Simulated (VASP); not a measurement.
# TiS2 in VASP: a series of runs

Runs on TiS2. Level: PBE+D3(BJ). Tasks: single point.

All numbers are computed with VASP 6.6.1; they aren't measurements. Logs are shortened: lines on timing, memory, paths and dates and some standing lists are left out, and cuts for length are marked.

### 1 The cell of the first run

The cell holds a slab with vacuum, 6 atoms: a = 3.306 Å, b = 3.306 Å, c = 23.543 Å, α = 90.00°, β = 90.00°, γ = 120.00°.

### 2 Single point, PBE+D3(BJ) (layers slid over each other, then relaxed in part)

Contents of INCAR:

```
SYSTEM = TiS2
PREC = Accurate
ENCUT = 400
EDIFF = 1E-6
ISMEAR = 0
SIGMA = 0.05
LREAL = .FALSE.
LASPH = .TRUE.
NELM = 120
ALGO = Normal
ISIF = 2
LWAVE = .FALSE.
LCHARG = .TRUE.
LDIPOL = .TRUE.
IDIPOL = 3
DIPOL = 0.5 0.5 0.381
GGA = PE
IVDW = 12
LELF = .TRUE.
LVHAR = .TRUE.
LVACPOTAV = .TRUE.
NBANDS = 33
GGA_COMPAT = .FALSE.
NELMDL = -8
```

Contents of KPOINTS:

```
Automatic mesh
0
G
  9 9 1
  0 0 0
```

Contents of POSCAR:

```
TiS2
1.0
    3.3063494837      0.0000000000      0.0000000000
   -1.6531747418      2.8633826467      0.0000000000
    0.0000000000      0.0000000000     23.5434107970
Ti S
2 4
Direct
    0.0000000000      0.0000000000      0.2554442979
    0.6666666667      1.8333333334      0.5069789071
    0.3333333333      0.6666666666      0.3192220322
    0.3333333333      0.6666666666      0.1911362818
    0.3333333333      1.1666666666      0.5712897118
    0.3333333333      1.1666666666      0.4432019977
```

Potentials or basis: VASP PAW PBE potentials, release 64 (Ti_sv, S).

The run is started by

```sh
> cat potpaw_PBE.64/Ti_sv/POTCAR potpaw_PBE.64/S/POTCAR > POTCAR
> mpirun -np 1 vasp_std > vasp.out
```

OUTCAR:

```text
SYSTEM = TiS2
   PREC = Accurate
   ENCUT = 400
   EDIFF = 1E-6
   ISMEAR = 0
   LREAL = .FALSE.
   LASPH = .TRUE.
   NELM = 120
   ISIF = 2
   GGA = PE
   IVDW = 12
   NELMDL = -8
 IVDW          = 12

 ion  position               nearest neighbor table
   1  0.000  0.000  0.255-   3 2.43   3 2.43   3 2.43   4 2.44   4 2.44   4 2.44
   2  0.667  0.833  0.507-   6 2.43   6 2.43   6 2.43   5 2.44   5 2.44   5 2.44
   3  0.333  0.667  0.319-   1 2.43   1 2.43   1 2.43
   4  0.333  0.667  0.191-   1 2.44   1 2.44   1 2.44
   5  0.333  0.167  0.571-   2 2.44   2 2.44   2 2.44
   6  0.333  0.167  0.443-   2 2.43   2 2.43   2 2.43

  LATTYP: Found a hexagonal cell.
 ALAT       =     3.3063494837
 C/A-ratio  =     7.1206661344

  Lattice vectors:

 A1 = (   3.3063494837,   0.0000000000,   0.0000000000)
 A2 = (  -1.6531747418,   2.8633826467,   0.0000000000)
 A3 = (   0.0000000000,   0.0000000000,  23.5434107970)

Analysis of symmetry for initial positions (statically):
=====================================================================
 Subroutine PRICEL returns:
 Original cell was already a primitive cell.

 Routine SETGRP: Setting up the symmetry group for a
 hexagonal supercell.

 Subroutine GETGRP returns: Found  4 space group operations
 (whereof  2 operations were pure point group operations)
 out of a pool of 24 trial point group operations.

The static configuration has the point symmetry C_1h.
 The point group associated with its full space group is C_2h.

Analysis of symmetry for dynamics (positions and initial velocities):
=====================================================================
 Subroutine PRICEL returns:
 Original cell was already a primitive cell.

 Routine SETGRP: Setting up the symmetry group for a
 hexagonal supercell.

 Subroutine GETGRP returns: Found  4 space group operations
 (whereof  2 operations were pure point group operations)
 out of a pool of 24 trial point group operations.

The dynamic configuration has the point symmetry C_1h.
 The point group associated with its full space group is C_2h.

 Subroutine INISYM returns: Found  4 space group operations
 (whereof  2 operations are pure point group operations),
 and found     1 'primitive' translations

----------------------------------------------------------------------------------------

                                     Primitive cell

  volume of cell :     222.8936

  direct lattice vectors                    reciprocal lattice vectors
     3.306349484  0.000000000  0.000000000     0.302448366  0.174618646  0.000000000
    -1.653174742  2.863382647  0.000000000     0.000000000  0.349237291  0.000000000
     0.000000000  0.000000000 23.543410797     0.000000000  0.000000000  0.042474729

  length of vectors
     3.306349484  3.306349484 23.543410797     0.349237291  0.349237291  0.042474729

  position of ions in fractional coordinates (direct lattice)
     0.000000000  0.000000000  0.255444298
     0.666666667  0.833333333  0.506978907
     0.333333333  0.666666667  0.319222032
     0.333333333  0.666666667  0.191136282
     0.333333333  0.166666667  0.571289712
     0.333333333  0.166666667  0.443201998

  ion indices of the primitive-cell ions
   primitive index   ion index
                 1           1
                 2           2
                 3           3
                 4           4
                 5           5
                 6           6

----------------------------------------------------------------------------------------

 KPOINTS: Automatic mesh

Automatic generation of k-mesh.
 Grid dimensions read from file:
 generate k-points for:    9    9    1

 Generating k-lattice:

  Cartesian coordinates                     Fractional coordinates (reciprocal lattice)
     0.033605374  0.019402072  0.000000000     0.111111111  0.000000000  0.000000000
     0.000000000  0.038804143  0.000000000     0.000000000  0.111111111  0.000000000
     0.000000000  0.000000000  0.042474729     0.000000000  0.000000000  1.000000000

  Length of vectors
     0.038804143  0.038804143  0.042474729

  Shift w.r.t. Gamma in fractional coordinates (k-lattice)
     0.000000000  0.000000000  0.000000000

 Subroutine IBZKPT returns following result:
 ===========================================

 Found     25 irreducible k-points:

 Following reciprocal coordinates:
            Coordinates               Weight
  0.000000  0.000000  0.000000      1.000000
  0.111111 -0.000000  0.000000      2.000000
  0.000000  0.111111  0.000000      4.000000
  0.222222  0.000000  0.000000      2.000000
  0.000000  0.222222  0.000000      4.000000
  0.333333 -0.000000  0.000000      2.000000
[... 16 lines left out ...]
 -0.222222 -0.444444  0.000000      4.000000
  0.444444  0.333333  0.000000      4.000000
   k-points           NKPTS =     25   k-points in BZ     NKDIM =     25   number of bands    NBANDS=     33
   number of dos      NEDOS =    301   number of ions     NIONS =      6
   total plane-waves  NPLWV =  92160
   dimension x,y,z NGX =    24 NGY =   24 NGZ =  160
   dimension x,y,z NGXF=    48 NGYF=   48 NGZF=  320
   ions per type =               2   4
   NGX,Y,Z   is equivalent  to a cutoff of  12.07, 12.07, 11.30 a.u.
   NGXF,Y,Z  is equivalent  to a cutoff of  24.13, 24.13, 22.60 a.u.
 SYSTEM =  TiS2
   PREC   = accura    normal or accurate (medium, high low for compatibility)
   ISTART =      0    job   : 0-new  1-cont  2-samecut
   ICHARG =      2    charge: 1-file 2-atom 10-const
   ISPIN  =      1    spin polarized calculation?
   LNONCOLLINEAR =      F non collinear calculations
   LSORBIT =      F    spin-orbit coupling
   LASPH  =      T    aspherical Exc in radial PAW
   ENCUT  =  400.0 eV  29.40 Ry    5.42 a.u.   5.39  5.39 38.39*2*pi/ulx,y,z
   NELM   =    120;   NELMIN=  2; NELMDL= -8     # of ELM steps
   EDIFF  = 0.1E-05   stopping-criterion for ELM
   LREAL  =      F    real-space projection
   EDIFFG = 0.1E-04   stopping-criterion for IOM
   NSW    =      0    number of steps for IOM
   IBRION =     -1    ionic relax: 0-MD 1-quasi-New 2-CG
   NFREE  =      0    steps in history (QN), initial steepest desc. (CG)
   ISIF   =      2    stress and relaxation
   ISYM   =      2    0-nonsym 1-usesym 2-fastsym
   POTIM  = 0.5000    time-step for ionic-motion
   TEBEG  =    0.0;   TEEND  =   0.0 temperature during run
   PSTRESS=    0.0 pullay stress
   NELECT =      48.0000    total number of electrons
   NUPDOWN=      -1.0000    fix difference up-down
   EMIN   =  10.00;   EMAX   =-10.00  energy-range for DOS
   EFERMI =   0.00;   METHOD = LEGACY
   ISMEAR =     0;   SIGMA  =   0.05  broadening in eV -4-tet -1-fermi 0-gaus
   EFERMI_NEDOS =   21; number of points for ismear=-14 and -15
   IALGO  =     38    algorithm
   IMIX   =      4    mixing-type and parameters
     AMIX     =   0.40;   BMIX     =  1.00
     AMIX_MAG =   1.60;   BMIX_MAG =  1.00
  volume/ion in A,a.u.               =      37.15       250.69
  Fermi-wavevector in a.u.,A,eV,Ry     =   0.981272  1.854335 13.100978  0.962895
  Thomas-Fermi vector in A             =   2.112266
   LORBIT       =      0    0 simple, 1 ext, 2 COOP (PROOUT), +10 PAW based schemes
   GGA     = PE    functional components
   LHFCALC =     F    Hartree Fock is set to
   AEXX    =    0.0000 exact exchange contribution
   IVDW    =    12    specifies the selected vdW correction
   LEPSILON=     F    determine dielectric tensor
   LRPA    =     F    only Hartree local field effects (RPA)
 non-spin polarized calculation
 Gauss-broadening in eV      SIGMA  =   0.05
  energy-cutoff  :      400.00
  volume of cell :      222.89
 maximum number of plane-waves:      4109
 NGX is ok and might be reduce to    24
   NGX = 11   NGY = 11   NGZ = 77

 dipolmoment           0.000000      0.000000      0.000140 electrons x Angstroem

 number of electron      47.9999994 magnetization

 dipolmoment           0.000000      0.000000     -0.000586 electrons x Angstroem

 Free energy of the ion-electron system (eV)
  ---------------------------------------------------
  ext. energy  EPLUGINS =         0.00000000
  ---------------------------------------------------
  free energy    TOTEN  =       -38.96644267 eV

  energy without entropy =      -38.96644264  energy(sigma->0) =      -38.96644265

 E-fermi :  -0.3995     XC(G=0):  -5.5708

 val. band max:       -0.5727851739   @ k =   0.1111   0.1111   0.0000
 cond. band min:      -0.2289495377   @ k =   0.0000   0.4444   0.0000
 fundamental gap:      0.3438356362
 Fermi energy:        -0.3994817881

 k-point     1 :       0.0000    0.0000    0.0000
  band No.  band energies     occupation
      1     -57.4935      2.00000
      2     -57.4907      2.00000
      3     -33.7219      2.00000
      4     -33.7191      2.00000
      5     -33.7183      2.00000
      6     -33.7155      2.00000
[... 25 lines left out ...]
     32       2.6340      0.00000
     33       2.6838      0.00000

 k-point     2 :       0.1111   -0.0000    0.0000
  band No.  band energies     occupation
      1     -57.4914      2.00000
      2     -57.4885      2.00000
      3     -33.7423      2.00000
      4     -33.7395      2.00000
      5     -33.7229      2.00000
      6     -33.7201      2.00000
[... 25 lines left out ...]
     32       2.6072      0.00000
     33       2.6088      0.00000
[... 754 lines left out ...]
     32       3.0869      0.00000
     33       3.5828      0.00000

 k-point    24 :       0.4444    0.3333    0.0000
  band No.  band energies     occupation
      1     -57.4741      2.00000
      2     -57.4713      2.00000
      3     -33.8670      2.00000
      4     -33.8642      2.00000
      5     -33.7995      2.00000
      6     -33.7967      2.00000
[... 25 lines left out ...]
     32       3.0321      0.00000
     33       3.5215      0.00000

 [... further k-points ...]

------------------------ aborting loop because EDIFF is reached ----------------------------------------

 Edisp (eV)   -2.01222

 E8    (eV) :    -0.8415

  FORCE on cell =-STRESS in cart. coord.  units (eV):
  Direction    XX          YY          ZZ          XY          YZ          ZX
  --------------------------------------------------------------------------------------
  -------------------------------------------------------------------------------------
  Total      -0.35096    -0.24533    -0.14692    -0.09148     0.05307     0.09192
  in kB      -2.52276    -1.76347    -1.05606    -0.65756     0.38149     0.66076
  external pressure =       -1.78 kB  Pullay stress =        0.00 kB

 VOLUME and BASIS-vectors are now :
 -----------------------------------------------------------------------------
  energy-cutoff  :      400.00
  volume of cell :      222.89
      direct lattice vectors                 reciprocal lattice vectors
     3.306349484  0.000000000  0.000000000     0.302448366  0.174618646  0.000000000
    -1.653174742  2.863382647  0.000000000     0.000000000  0.349237291  0.000000000
     0.000000000  0.000000000 23.543410797     0.000000000  0.000000000  0.042474729

 POSITION                                       TOTAL-FORCE (eV/Angst)
 -----------------------------------------------------------------------------------
      0.00000      0.00000      6.01403        -0.014816     -0.008554     -0.000304
      0.82659      2.38615     11.93601         0.014816      0.008554      0.000304
      0.00000      1.90892      7.51558        -0.012518     -0.007227      0.007233
      0.00000      1.90892      4.50000         0.003598      0.002077     -0.008541
      0.82659      0.47723     13.45011        -0.003598     -0.002077      0.008541
      0.82659      0.47723     10.43449         0.012518      0.007227     -0.007233
 -----------------------------------------------------------------------------------
    total drift:                                0.000004      0.000002     -0.083349

  FREE ENERGIE OF THE ION-ELECTRON SYSTEM (eV)
  ---------------------------------------------------
  free  energy   TOTEN  =       -40.9786620637 eV

  energy  without entropy=      -40.9786620388  energy(sigma->0) =      -40.97866205

 vacuum level on the upper side and lower side of the slab         5.866         5.877
```

Wall time 8.1 min (1 thread of Intel Xeon 8259CL, shared host); peak memory 0.35 GiB.

What came out:

| Property | Result |
| --- | --- |
| Free energy | -40.9787 eV |
| Largest force | 0.017 eV/Å |
| Band gap on the k mesh | 0.34 eV (least direct gap 0.73 eV) |
| Dispersion energy per atom | -0.335 eV |

Forces in eV/Å, atoms in the order of the input:
```
Ti  -0.015 -0.009  0.000
Ti   0.015  0.009  0.000
S   -0.013 -0.007  0.007
S    0.004  0.002 -0.009
S   -0.004 -0.002  0.009
S    0.013  0.007 -0.007
```

Caveat: the cell differs from its parent crystal (layers slid over each other, then relaxed in part).

### 3 Single point, PBE+D3(BJ) (layers slid over each other, then relaxed in part)

Contents of INCAR:

```
PREC     = Accurate       # precision mode
ENCUT    = 400            # plane-wave cutoff, eV
EDIFF    = 1E-6           # SCF threshold, eV
ISMEAR   = 0              # smearing method
SIGMA    = 0.05           # smearing width, eV
LREAL    = False          # projectors in reciprocal space
LASPH    = True           # aspherical terms in the spheres
NELM     = 120            # most SCF steps
ALGO     = Normal         # electronic algorithm
ISIF     = 2              # what is computed and relaxed
LWAVE    = False          # write WAVECAR
LCHARG   = False          # write CHGCAR
LDIPOL   = True         
IDIPOL   = 3            
DIPOL    = 0.5 0.5 0.385
GGA      = PE             # functional
IVDW     = 12             # dispersion correction
NBANDS   = 33             # bands
GGA_COMPAT= False        
NELMDL   = -8
```

Contents of KPOINTS:

```
Automatic mesh
0
Gamma
  9 9 1
```

Contents of POSCAR:

```
TiS2
1.0
    3.3063494837      0.0000000000      0.0000000000
   -1.6531747418      2.8633826467      0.0000000000
    0.0000000000      0.0000000000     23.5434107970
Ti S
2 4
Direct
    0.0000000000      0.0000000000      0.2555146497
    0.8333333333      1.6666666667      0.5144657003
    0.3333333334      0.6666666667      0.3192360231
    0.3333333334      0.6666666667      0.1911362818
    0.5000000000      1.0000000000      0.5788513591
    0.5000000000      1.0000000000      0.4507450592
```

Potentials or basis: VASP PAW PBE potentials, release 64 (Ti_sv, S).

The run is started by

```sh
> cat potpaw_PBE.64/Ti_sv/POTCAR potpaw_PBE.64/S/POTCAR > POTCAR
> mpirun -np 1 vasp_std > vasp.out
```

Run time: 7.3 min. Hardware: 1 thread of Intel Xeon 8259CL, shared host; peak memory 0.35 GiB.

The run converged. Its results:

```yaml
Free_energy: -40.9468 eV
Largest_force: 0.100 eV/Å
Band_gap_on_the_k_mesh: 0.35 eV (least direct gap 0.70 eV)
Dispersion_energy_per_atom: -0.330 eV
```

Forces on the atoms (eV/Å):
```
Ti   0.000 -0.016 -0.001
Ti   0.000  0.016  0.001
S    0.000 -0.100  0.009
S    0.000  0.033 -0.010
S    0.000 -0.033  0.010
S    0.000  0.100 -0.009
```

Levels at points of the mesh, in eV from the valence-band top:
| k point | band 22 | band 23 | band 24 | band 25 | band 26 | band 27 |
| --- | --- | --- | --- | --- | --- | --- |
| (0.00, 0.00, 0.00) | -0.54 | -0.53 | -0.28 | 1.32 | 1.76 | 2.96 |

Caveat: the cell differs from its parent crystal (layers slid over each other, then relaxed in part).

(Part 1 of 2 ends here.)
